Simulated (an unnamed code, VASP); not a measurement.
## Two plane-wave programs on PtSeS

```
Pt S Se
1.0
     3.47734    0.00000    0.00000
    -1.73867    3.01146    0.00000
     0.00000    0.00000   23.41425
Pt S Se
2 2 2
Direct
  0.00000 0.00000 0.26187
  0.33333 0.66667 0.53679
  0.33333 0.66667 0.31849
  0.66667 0.33333 0.59341
  0.33333 0.66667 0.19219
  0.66667 0.33333 0.46711
```

Alike in both runs: task single point; functional PBE; dispersion D3(BJ); k mesh 12 × 12 × 1; occupations gaussian, width 0.1 eV; no spin polarisation.

```csv
,VASP,unnamed code
version,VASP 6.6.1,unnamed code
potentials or method,"VASP PAW PBE potentials, release 64 (Pt, S, Se)","scalar-relativistic, plane waves, PAW"
plane-wave cutoff (eV),520,420
valence electrons in the cell,44,80
```

|  | VASP | unnamed code | unnamed code less VASP |
| --- | --- | --- | --- |
| gap on the k mesh at the Fermi level (eV) | none | none | - |
| rms of the force components (eV/Å) | 0.089 | 0.087 | -0.0017 |

A gap of «none» marks a metal or a gap that the smearing closes. The two sets of potentials don't hold the same shells in valence.

The runs have no spin-orbit coupling, so splittings on Pt are missing.

Cost of the runs:

|  | VASP | unnamed code |
| --- | --- | --- |
| wall time | not given | 11 s |
| run on | 1 core | 1 thread |
| processor | Intel Xeon Platinum 8488C (Sapphire Rapids) | Intel Xeon Platinum 8488C (Sapphire Rapids) |
| launch command | `mpirun -np 1 vasp_std > vasp.out` | `dft run input.yaml --threads 1 --pin off --max-ram 3072MiB --backend cpu --events-out ev --progress --plain --runs-dir out` |

Each run was timed once on a shared host, so it is rough. A time includes anything else that the run computed. The unnamed code was a development build.
